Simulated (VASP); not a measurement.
# Settings for H₂O₂: constrained molecular dynamics

H₂O₂, molecule in box, 4 atoms in the cell. PBE, constrained or biased molecular dynamics; PAW potentials O, H (PBE set). VASP 6.6.1.

Wanted: energy drift within 1 meV/atom/ps; spread of the total energy within 1 meV/atom.

Temperature (K): 300; Held coordinates: all bonds to hydrogen; Forces: trained on the fly.

POSCAR:
```
HO
   1.00000000000000
     7.0000000000000000    0.0000000000000000    0.0000000000000000
     0.0000000000000000    8.5000000000000000    0.0000000000000000
     0.0000000000000000    0.0000000000000000    7.5000000000000000
  O               H
     2     2
Direct
     0.4085011563397305    0.5097564006923347    0.8687772116339113
     0.4221194926535228    0.6715489333663549    0.8000100007568072
     0.3809383320497170    0.5331048964505545    0.9937806491622206
     0.5531433552995328    0.6684910830672033    0.7552174319166027
```

The series start from Time step (fs): 1; SHAKETOL: 1e-6. Each series keeps the choices made before it, and each single choice may use up half of a tolerance.

## Time step (fs)

| Time step (fs) | Energy drift (meV/atom/ps) | Spread of the total energy (meV/atom) | Time (s) |
|---|---|---|---|
| 4 | -0.1 | 0.8 | 1.0 |
| 3 | 0.0 | 0.5 | 1.2 |
| 2 | 0.0 | 0.1 | 1.3 |
| 1.5 | 0.0 | 0.0 | 1.6 |
| 1 | 0.0 | 0.1 | 2.1 |
| 0.5 (reference) | 0.0 | 0.0 | 3.5 |

## SHAKETOL

| SHAKETOL | Energy drift (meV/atom/ps) | Spread of the total energy (meV/atom) | Time (s) |
|---|---|---|---|
| 0.01 | -1.4 | 4.1 | 1.1 |
| 0.001 | -0.1 | 0.4 | 1.1 |
| 0.0001 | -0.1 | 0.5 | 1.1 |
| 1e-5 | 0.0 | 0.3 | 1.1 |
| 1e-6 | 0.0 | 0.5 | 1.2 |
| 1e-8 (reference) | 0.0 | 0.4 | 1.1 |

## Question

The rows run from the loosest to the tightest. For each series: choose the loosest value from which every tighter one stays within half of the tolerance.

## Answer

- Time step (fs): 3
- SHAKETOL: 0.001

## All choices together

| Input | Energy drift (meV/atom/ps) | Spread of the total energy (meV/atom) | Time (s) |
|---|---|---|---|
| no constraints at a long step (naive) | no result | no result | 0.6 |
| chosen settings | -0.1 | 0.4 | 1.1 |
| reference settings throughout | 0.0 | 0.0 | 4.0 |

The tolerance is met.

## The input

INCAR:
```
PREC = Normal ; ENCUT = 400
ISYM = 0 ; ISMEAR = 0
SIGMA = 0.05 ; LWAVE = F
LCHARG = F ; ML_LMLFF = T
ML_MODE = run ; NWRITE = 0
IBRION = 0 ; ISIF = 2
TEBEG = 300 ; POTIM = 3.0
RANDOM_SEED = 986099 0 0 ; MDALGO = 1
ANDERSEN_PROB = 0.0 ; SHAKETOL = 0.001
NSW = 3330 ; ML_OUTBLOCK = 10
```

KPOINTS:
```
k-points
0
Gamma
  1 1 1
```

ICONST:
```
R 1 3 0
R 2 4 0
```

Commands:
```
cat potpaw_PBE.64/O/POTCAR potpaw_PBE.64/H/POTCAR > POTCAR
cp ../ML_FF ML_FF
cp ../POSCAR.min POSCAR
mpirun -np 4 vasp_gam > vasp.out
```

Limits: ML_FF is the force field of an earlier training run on this subject; POSCAR.min is its relaxed minimum; forces come from a force field fitted to DFT on this subject alone.

The chosen input took VASP 6.6.1 1.1 s on 4 cores (Intel Xeon 6975P-C (Granite Rapids)), a shared host.
